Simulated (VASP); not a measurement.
Method: PBE GGA, VASP's PBE PAW potentials (set 64) (plane waves; VASP).

VASP ran on this input.

**KPOINTS**
```
Automatic mesh
0
Gamma
4 4 4
0 0 0
```

**POSCAR**
```
PbI2
1
    2.2800000000    -3.9490760000     0.0000000000
    2.2800000000     3.9490760000     0.0000000000
    0.0000000000     0.0000000000     6.9800000000
Pb I
1 2
Direct
  0.0000000000   0.0000000000   0.0000000000
  0.3333330000   0.6666670000   0.2680000000
  0.6666670000   0.3333330000   0.7320000000
```

**INCAR**
```
LREAL  =  F   # projection in real space or not
LCHARG  =  F
ISMEAR  =  0
NBANDS  =  192
PREC  =  Normal
GGA  =  PE   # PBE
LOPTICS  =  T
SIGMA  =  0.01
NELM  =  1   # most electronic steps
ENCUT  =  500
LWAVE  =  T
ALGO  =  Exact
SYSTEM  =  PbI2
EDIFF  =  1E-8   # SCF stop (eV)
LASPH  =  T   # aspherical one-centre terms
```

POTCAR, in this order: Pb_d_GW I_GW (PBE.64 set). Program: vasp_std. Read from the step before: WAVECAR.

Output of the run:

**OUTCAR**
```
 ion  position               nearest neighbor table
   1  0.000  0.000  0.000-   2 3.23   3 3.23   3 3.23   2 3.23   3 3.23   2 3.23
   2  0.333  0.667  0.268-   1 3.23   1 3.23   1 3.23
   3  0.667  0.333  0.732-   1 3.23   1 3.23   1 3.23
  LATTYP: Found a hexagonal cell.
 ALAT       =     4.5600001375
 C/A-ratio  =     1.5307017082
 Subroutine PRICEL returns:
 Original cell was already a primitive cell.
 Subroutine GETGRP returns: Found 12 space group operations
The static configuration has the point symmetry D_3d.
The dynamic configuration has the point symmetry D_3d.
 Subroutine INISYM returns: Found 12 space group operations
 Subroutine IBZKPT returns following result:
 Found     13 irreducible k-points:

 Following reciprocal coordinates:
            Coordinates               Weight
  0.000000  0.000000  0.000000      1.000000
  0.250000  0.000000  0.000000      6.000000
  0.500000  0.000000  0.000000      3.000000
  0.250000  0.250000  0.000000      6.000000
  0.000000  0.000000  0.250000      2.000000
  0.250000  0.000000  0.250000      6.000000
  0.000000  0.250000  0.250000      6.000000
  0.500000  0.000000  0.250000      6.000000
  0.250000  0.250000  0.250000     12.000000
  0.000000  0.000000  0.500000      1.000000
  0.250000  0.000000  0.500000      6.000000
  0.500000  0.000000  0.500000      3.000000
  0.250000  0.250000  0.500000      6.000000
   k-points           NKPTS =     13   k-points in BZ     NKDIM =     13   number of bands    NBANDS=    192
   number of dos      NEDOS =    301   number of ions     NIONS =      3
   total plane-waves  NPLWV =  31360
   dimension x,y,z NGX =    28 NGY =   28 NGZ =   40
   dimension x,y,z NGXF=    56 NGYF=   56 NGZF=   80
   ions per type =               1   2
   PREC   = normal    normal or accurate (medium, high low for compatibility)
   ISTART =      1    job   : 0-new  1-cont  2-samecut
   ICHARG =      0    charge: 1-file 2-atom 10-const
...
```

OSZICAR:
```
       N       E                     dE             d eps       ncg     rms          rms(c)
DIA:   1    -0.855369272689E+01   -0.85537E+01    0.00000E+00     0   0.000E+00
   1 F= -.85536927E+01 E0= -.85536927E+01  d E =0.000000E+00
 imaginary and real dielectric function
```

### OUTCAR
```


 plasma frequency squared (from intraband transitions) (eV^2)
  --------------------------------------------------------------------------------------
       0.000       0.000       0.000
       0.000       0.000       0.000
       0.000       0.000       0.000

 plasma frequency squared (from interband transitions, int dw w eps(2)(w)) (eV^2)
  --------------------------------------------------------------------------------------
     378.151       0.000      -0.000      -0.000       0.000      -0.000
       0.000       0.000     378.151       0.000       0.000       0.000
       0.000       0.000       0.000      -0.000     376.628       0.000
```
(Selected blocks of OUTCAR.)

File OUTCAR:
```
 val. band max:        1.8292810630   @ k =   0.0000   0.0000   0.5000

 cond. band min:       4.0247935516   @ k =   0.0000   0.0000   0.5000



 k-point     1 :       0.0000    0.0000    0.0000
  band No.  band energies     occupation
      1    -136.9758      2.00000
      2     -14.2862      2.00000
      3     -14.2862      2.00000
      4     -14.2730      2.00000
      5     -14.2653      2.00000
      6     -14.2653      2.00000
      7     -10.3818      2.00000
      8      -9.6432      2.00000
      9      -5.1265      2.00000
     10       0.6335      2.00000
     11       0.8171      2.00000
     12       0.8171      2.00000
     13       0.8896      2.00000
     14       0.8896      2.00000
     15       1.0961      2.00000
     16       4.2906      0.00000
     17       5.1582      0.00000
     18       5.1582      0.00000
     19       8.2207      0.00000
     20       9.2533      0.00000
     21       9.6264      0.00000
     22       9.7566      0.00000
     23       9.7566      0.00000
     24      10.4989      0.00000
     25      10.4989      0.00000
     26      10.8388      0.00000
     27      10.8388      0.00000
     28      12.4095      0.00000
     29      12.4435      0.00000
     30      15.8426      0.00000
     31      16.4353      0.00000
     32      16.4353      0.00000
     33      17.1958      0.00000
     34      17.3954      0.00000
     35      17.3955      0.00000
     36      18.1998      0.00000
     37      18.1999      0.00000
     38      18.8403      0.00000
     39      18.8403      0.00000
     40      19.0821      0.00000
     41      20.5824      0.00000
     42      21.8143      0.00000
     43      22.5641      0.00000
     44      22.5641      0.00000
     45      24.1906      0.00000
     46      24.3722      0.00000
     47      24.3967      0.00000
     48      24.9946      0.00000
     49      24.9946      0.00000
     50      25.0494      0.00000
     51      25.0494      0.00000
     52      25.1465      0.00000
...
```

The density is held fixed in this step, so its total energy and stress have no physical meaning. Unless said otherwise, spin-orbit coupling is left out, though it shifts the bands of the heavy elements here.

The compound is PbI2 in the 1T layered structure. The cell was not relaxed at this level.
